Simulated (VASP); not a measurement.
Output of a VASP run:

**OUTCAR**
```
 ion  position               nearest neighbor table
   1  0.250  0.250  0.250-   3 3.00   3 3.00   3 3.00   3 3.00   2 3.47   2 3.47   2 3.47   2 3.47
                             2 3.47   2 3.47
   2  0.750  0.750  0.750-   3 3.00   3 3.00   3 3.00   3 3.00   1 3.47   1 3.47   1 3.47   1 3.47
                             1 3.47   1 3.47
   3  0.000  0.000  0.000-   2 3.00   2 3.00   2 3.00   1 3.00   2 3.00   1 3.00   1 3.00   1 3.00
  LATTYP: Found a face centered cubic cell.
 ALAT       =     6.9386054992
 Subroutine PRICEL returns:
 Original cell was already a primitive cell.
 Subroutine GETGRP returns: Found 48 space group operations
The static configuration has the point symmetry O_h .
The dynamic configuration has the point symmetry O_h .
 Subroutine INISYM returns: Found 48 space group operations
 Subroutine IBZKPT returns following result:
 Found     29 irreducible k-points:

 Following reciprocal coordinates:
            Coordinates               Weight
  0.000000  0.000000  0.000000      1.000000
  0.125000  0.000000  0.000000      8.000000
  0.250000  0.000000  0.000000      8.000000
  0.375000  0.000000  0.000000      8.000000
  0.500000  0.000000  0.000000      4.000000
  0.125000  0.125000  0.000000      6.000000
  0.250000  0.125000  0.000000     24.000000
  0.375000  0.125000  0.000000     24.000000
  0.500000  0.125000  0.000000     24.000000
 -0.375000  0.125000  0.000000     24.000000
 -0.250000  0.125000  0.000000     24.000000
 -0.125000  0.125000  0.000000     12.000000
  0.250000  0.250000  0.000000      6.000000
  0.375000  0.250000  0.000000     24.000000
  0.500000  0.250000  0.000000     24.000000
 -0.375000  0.250000  0.000000     24.000000
 -0.250000  0.250000  0.000000     12.000000
  0.375000  0.375000  0.000000      6.000000
  0.500000  0.375000  0.000000     24.000000
 -0.375000  0.375000  0.000000     12.000000
  0.500000  0.500000  0.000000      3.000000
  0.375000  0.250000  0.125000     24.000000
  0.500000  0.250000  0.125000     48.000000
 -0.375000  0.250000  0.125000     24.000000
  0.500000  0.375000  0.125000     24.000000
 -0.375000  0.375000  0.125000     48.000000
 -0.250000  0.375000  0.125000     24.000000
 -0.375000  0.500000  0.125000     12.000000
 -0.250000  0.500000  0.250000      6.000000
   k-points           NKPTS =     29   k-points in BZ     NKDIM =     29   number of bands    NBANDS=     13
   number of dos      NEDOS =    301   number of ions     NIONS =      3
   total plane-waves  NPLWV =  46656
   dimension x,y,z NGX =    36 NGY =   36 NGZ =   36
   dimension x,y,z NGXF=    72 NGYF=   72 NGZF=   72
   ions per type =               2   1
   PREC   = accura    normal or accurate (medium, high low for compatibility)
   ISTART =      0    job   : 0-new  1-cont  2-samecut
   ICHARG =      2    charge: 1-file 2-atom 10-const
   ISPIN  =      1    spin polarized calculation?
   LNONCOLLINEAR =      F non collinear calculations
   LSORBIT =      F    spin-orbit coupling
   INIWAV =      1    electr: 0-lowe 1-rand  2-diag
   ENCUT  =  520.0 eV  38.22 Ry    6.18 a.u.   9.12  9.12  9.12*2*pi/ulx,y,z
   NELM   =    100;   NELMIN=  2; NELMDL= -5     # of ELM steps
   EDIFF  = 0.1E-06   stopping-criterion for ELM
   LREAL  =      F    real-space projection
   NLSPLINE    = F    spline interpolate recip. space projectors
   LMAXMIX     =    4 max onsite mixed and CHGCAR
   VOSKOWN=      0    Vosko Wilk Nusair interpolation
   EDIFFG = 0.1E-05   stopping-criterion for IOM
   NSW    =      0    number of steps for IOM
   NBLOCK =      1;   KBLOCK =      1    inner block; outer block
   IBRION =     -1    ionic relax: 0-MD 1-quasi-New 2-CG
   NFREE  =      0    steps in history (QN), initial steepest desc. (CG)
   ISIF   =      2    stress and relaxation
   ISYM   =      2    0-nonsym 1-usesym 2-fastsym
   TEIN   =    0.0    initial temperature
   TEBEG  =    0.0;   TEEND  =   0.0 temperature during run
   SMASS  =  -3.00    Nose mass-parameter (am)
   PSTRESS=    0.0 pullay stress
   NELECT =      18.0000    total number of electrons
...
```

**OSZICAR**
```
       N       E                     dE             d eps       ncg     rms          rms(c)
DAV:   1     0.815963783794E+02    0.81596E+02   -0.84854E+03   759   0.139E+03
DAV:   2    -0.141168621820E+01   -0.83008E+02   -0.80883E+02   789   0.295E+02
DAV:   3    -0.760588948144E+01   -0.61942E+01   -0.60524E+01   954   0.807E+01
DAV:   4    -0.775898335830E+01   -0.15309E+00   -0.15308E+00   894   0.137E+01
DAV:   5    -0.776518097263E+01   -0.61976E-02   -0.61975E-02  1071   0.250E+00    0.316E+00
DAV:   6    -0.751568996729E+01    0.24949E+00   -0.29226E-01   904   0.225E+00    0.173E+00
DAV:   7    -0.745402905514E+01    0.61661E-01   -0.22957E-01   904   0.333E+00    0.465E-01
DAV:   8    -0.745562370502E+01   -0.15946E-02   -0.16147E-02   904   0.169E+00    0.159E-01
DAV:   9    -0.745573444213E+01   -0.11074E-03   -0.17880E-03   934   0.559E-01    0.410E-02
DAV:  10    -0.745570566767E+01    0.28774E-04   -0.16133E-04   883   0.829E-02    0.185E-02
DAV:  11    -0.745571655969E+01   -0.10892E-04   -0.44140E-05   834   0.671E-02    0.129E-02
DAV:  12    -0.745571642057E+01    0.13911E-06   -0.23174E-06   996   0.163E-02    0.934E-03
DAV:  13    -0.745571650374E+01   -0.83172E-07   -0.10482E-06   899   0.126E-02    0.641E-04
DAV:  14    -0.745571653643E+01   -0.32684E-07   -0.44184E-08   502   0.252E-03
   1 F= -.74557165E+01 E0= -.74556682E+01  d E =-.145157E-03
```

File OUTCAR:
```
------------------------ aborting loop because EDIFF is reached ----------------------------------------
  FORCE on cell =-STRESS in cart. coord.  units (eV):
  Direction    XX          YY          ZZ          XY          YZ          ZX
  --------------------------------------------------------------------------------------
  Total       -1.1255914     -1.1255914     -1.1255914      0.0000000      0.0000000     -0.0000000
  in kB      -21.5940819    -21.5940819    -21.5940819      0.0000000      0.0000000     -0.0000000
  external PRESSURE =     -21.5940819 kB  Pullay stress =       0.0000000 kB
  volume of cell :       83.51
      direct lattice vectors                 reciprocal lattice vectors
     0.000000000  3.469302750  3.469302750    -0.144121178  0.144121178  0.144121178
     3.469302750  0.000000000  3.469302750     0.144121178 -0.144121178  0.144121178
     3.469302750  3.469302750  0.000000000     0.144121178  0.144121178 -0.144121178
  FREE ENERGIE OF THE ION-ELECTRON SYSTEM (eV)
  ---------------------------------------------------
  free  energy   TOTEN  =        -7.4557165364 eV

  energy  without entropy=       -7.4555713796  energy(sigma->0) =       -7.45566815
```
(Selected blocks of OUTCAR.)

File POSCAR:
```
Mg2Sn
1
    0.0000000000     3.4693027496     3.4693027496
    3.4693027496     0.0000000000     3.4693027496
    3.4693027496     3.4693027496     0.0000000000
Mg Sn
2 1
Direct
  0.2500000000   0.2500000000   0.2500000000
  0.7500000000   0.7500000000   0.7500000000
  0.0000000000   0.0000000000   1.0000000000
```

Reconstruct the remaining input files.

Several could match; the one computed here: the input of the run itself, PW91 GGA, plane waves, VASP's PBE PAW potentials (set 64).

KPOINTS:
```
Automatic mesh
0
gamma
 8 8 8
0 0 0
```

### INCAR
```
LWAVE = .False.
LREAL = .False.
LCHARG = .False.
ISMEAR = 1
ISIF = 2
ENCUT = 520
GGA = 91
NELM = 100   # most electronic steps
LASPH = .True.   # aspherical one-centre terms
EDIFF = 1E-7
PREC = Accurate
SIGMA = 0.1
LMAXMIX = 4
SYSTEM = Mg2Sn
ALGO = Normal
```

POTCAR, in this order: Mg Sn_d (PBE.64 set). Program: vasp_std.

The compound is Mg2Sn in the antifluorite structure. This cell is one point of a volume scan, at 1.06 of the reference volume.
